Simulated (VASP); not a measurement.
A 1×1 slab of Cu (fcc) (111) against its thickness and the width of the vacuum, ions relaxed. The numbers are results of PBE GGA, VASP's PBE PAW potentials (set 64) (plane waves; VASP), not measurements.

Slab and bulk use different k-meshes, so the surface energy is good to a few per cent at best. The work function still scatters by several hundredths of an eV between the thicker slabs.

```json
[
 {"slab and vacuum": "6 layers, 4 Å", "surface energy (J/m²)": "___", "work function (eV)": "___"},
 {"slab and vacuum": "6 layers, 6 Å", "surface energy (J/m²)": "1.31", "work function (eV)": "4.64"},
 {"slab and vacuum": "6 layers, 8 Å", "surface energy (J/m²)": "1.31", "work function (eV)": "4.74"},
 {"slab and vacuum": "6 layers, 10 Å", "surface energy (J/m²)": "1.31", "work function (eV)": "4.77"},
 {"slab and vacuum": "2 layers, 15 Å", "surface energy (J/m²)": "1.29", "work function (eV)": "4.69"},
 {"slab and vacuum": "3 layers, 15 Å", "surface energy (J/m²)": "1.24", "work function (eV)": "4.62"},
 {"slab and vacuum": "4 layers, 15 Å", "surface energy (J/m²)": "1.29", "work function (eV)": "4.66"},
 {"slab and vacuum": "5 layers, 15 Å", "surface energy (J/m²)": "1.25", "work function (eV)": "4.79"},
 {"slab and vacuum": "6 layers, 15 Å", "surface energy (J/m²)": "1.30", "work function (eV)": "4.78"},
 {"slab and vacuum": "7 layers, 15 Å", "surface energy (J/m²)": "1.24", "work function (eV)": "4.77"},
 {"slab and vacuum": "9 layers, 15 Å", "surface energy (J/m²)": "1.25", "work function (eV)": "4.75"},
 {"slab and vacuum": "11 layers, 15 Å", "surface energy (J/m²)": "1.26", "work function (eV)": "4.81"},
 {"slab and vacuum": "6 layers, 20 Å", "surface energy (J/m²)": "1.30", "work function (eV)": "4.77"},
 {"slab and vacuum": "6 layers, 30 Å", "surface energy (J/m²)": "1.30", "work function (eV)": "4.78"}
]
```

**Question.** What belongs in the gaps?

**Answer.** 
- 6 layers, 4 Å, surface energy (J/m²): 1.15
- 6 layers, 4 Å, work function (eV): 3.39
At 4 Å the slab interacts with its periodic images and the potential doesn't level off between them, so neither value is that of a free surface.

Runs of the series that failed, ran out of time, didn't relax or are held back are left out.

The cell is a thin slab with vacuum, built from Cu (fcc).
